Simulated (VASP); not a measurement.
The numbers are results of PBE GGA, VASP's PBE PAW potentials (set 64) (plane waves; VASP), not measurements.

A VASP calculation is set up with these files.

### INCAR
```
SYSTEM = KCl
PREC = Accurate
ENCUT = 480
EDIFF = 1E-7
NELM = 100
ALGO = Normal
LREAL = .FALSE.
LASPH = .TRUE.
ISMEAR = 0
SIGMA = 0.05
GGA = PE
LWAVE = .FALSE.
LCHARG = .FALSE.
ISIF = 2
```

### KPOINTS
```
Automatic
0
gamma
8 8 8
```

File POSCAR:
```
KCl
1
    0.0000000000     3.0962244947     3.0962244947
    3.1919840152     0.0000000000     3.0962244947
    3.1919840152     3.0962244947     0.0000000000
K Cl
1 1
Direct
  0.0000000000   0.0000000000   0.0000000000
  0.5000000000   0.5000000000   0.5000000000
```

POTCAR, in this order: K_sv Cl (PBE.64 set). Program: vasp_std.

Output

**OSZICAR**
```
       N       E                     dE             d eps       ncg     rms          rms(c)
DAV:   1     0.102405910645E+03    0.10241E+03   -0.70106E+03  1416   0.113E+03
DAV:   2    -0.100376402571E+01   -0.10341E+03   -0.95913E+02  1852   0.270E+02
DAV:   3    -0.687469724110E+01   -0.58709E+01   -0.58399E+01  1820   0.604E+01
DAV:   4    -0.707850786025E+01   -0.20381E+00   -0.20361E+00  2436   0.102E+01
DAV:   5    -0.707963819789E+01   -0.11303E-02   -0.11303E-02  1872   0.801E-01    0.345E+00
DAV:   6    -0.679265543192E+01    0.28698E+00   -0.53974E-01  1692   0.409E+00    0.283E+00
DAV:   7    -0.677798196654E+01    0.14673E-01   -0.13635E-01  1804   0.226E+00    0.163E+00
DAV:   8    -0.679040579694E+01   -0.12424E-01   -0.20532E-02  1868   0.124E+00    0.191E-01
DAV:   9    -0.679110441934E+01   -0.69862E-03   -0.11778E-03  1896   0.232E-01    0.103E-01
DAV:  10    -0.679178176845E+01   -0.67735E-03   -0.69584E-04  1600   0.206E-01    0.143E-02
DAV:  11    -0.679179149664E+01   -0.97282E-05   -0.17830E-05  2044   0.303E-02    0.616E-03
DAV:  12    -0.679179515234E+01   -0.36557E-05   -0.50096E-06  1724   0.178E-02    0.272E-03
DAV:  13    -0.679179522823E+01   -0.75884E-07   -0.38606E-07  1888   0.497E-03
   1 F= -.67917952E+01 E0= -.67917952E+01  d E =-.189542E-16
```

OUTCAR:
```
------------------------ aborting loop because EDIFF is reached ----------------------------------------
  FORCE on cell =-STRESS in cart. coord.  units (eV):
  Direction    XX          YY          ZZ          XY          YZ          ZX
  --------------------------------------------------------------------------------------
  Total        0.1456994      0.6096011      0.6096011     -0.0000000      0.0000000      0.0000000
  in kB        3.8142809     15.9588173     15.9588173     -0.0000000      0.0000000      0.0000000
  external PRESSURE =      11.9106385 kB  Pullay stress =       0.0000000 kB
  volume of cell :       61.20
      direct lattice vectors                 reciprocal lattice vectors
     0.000000000  3.096224495  3.096224495    -0.156642388  0.161486998  0.161486998
     3.191984015  0.000000000  3.096224495     0.156642388 -0.161486998  0.161486998
     3.191984015  3.096224495  0.000000000     0.156642388  0.161486998 -0.161486998
  FREE ENERGIE OF THE ION-ELECTRON SYSTEM (eV)
  ---------------------------------------------------
  free  energy   TOTEN  =        -6.7917952282 eV

  energy  without entropy=       -6.7917952282  energy(sigma->0) =       -6.79179523
```
(Selected blocks of OUTCAR.)

### OUTCAR
```
 val. band max:       -1.7621219073   @ k =   0.0000   0.0000   0.0000

 cond. band min:       3.4749106400   @ k =   0.0000   0.0000   0.0000


 Fermi energy:        -1.4910353021

 k-point     1 :       0.0000    0.0000    0.0000
  band No.  band energies     occupation
      1     -28.9227      2.00000
      2     -13.9098      2.00000
      3     -12.3854      2.00000
      4     -12.3836      2.00000
      5     -12.3836      2.00000
      6      -1.7839      2.00000
      7      -1.7621      2.00000
      8      -1.7621      2.00000
      9       3.4749      0.00000
     10       6.4929      0.00000
     11       6.6877      0.00000
     12       6.6877      0.00000

 k-point     2 :       0.1250   -0.0000   -0.0000
  band No.  band energies     occupation
      1     -28.9210      2.00000
      2     -13.9423      2.00000
      3     -12.3873      2.00000
      4     -12.3842      2.00000
      5     -12.3429      2.00000
      6      -1.9654      2.00000
      7      -1.8289      2.00000
      8      -1.8164      2.00000
      9       3.8549      0.00000
     10       6.4886      0.00000
     11       6.7789      0.00000
     12       6.8830      0.00000

 k-point     3 :       0.2500   -0.0000   -0.0000
  band No.  band energies     occupation
      1     -28.9169      2.00000
      2     -14.0148      2.00000
      3     -12.3928      2.00000
      4     -12.3858      2.00000
      5     -12.2492      2.00000
      6      -2.3745      2.00000
      7      -1.9500      2.00000
      8      -1.9423      2.00000
      9       4.7459      0.00000
     10       6.4209      0.00000
     11       7.3370      0.00000
     12       7.4394      0.00000

 k-point     4 :       0.3750   -0.0000   -0.0000
  band No.  band energies     occupation
      1     -28.9127      2.00000
      2     -14.0807      2.00000
      3     -12.3982      2.00000
      4     -12.3874      2.00000
      5     -12.1617      2.00000
      6      -2.7240      2.00000
...
```

The compound is KCl in the rock salt structure. This cell was strained or had an atom moved on purpose.
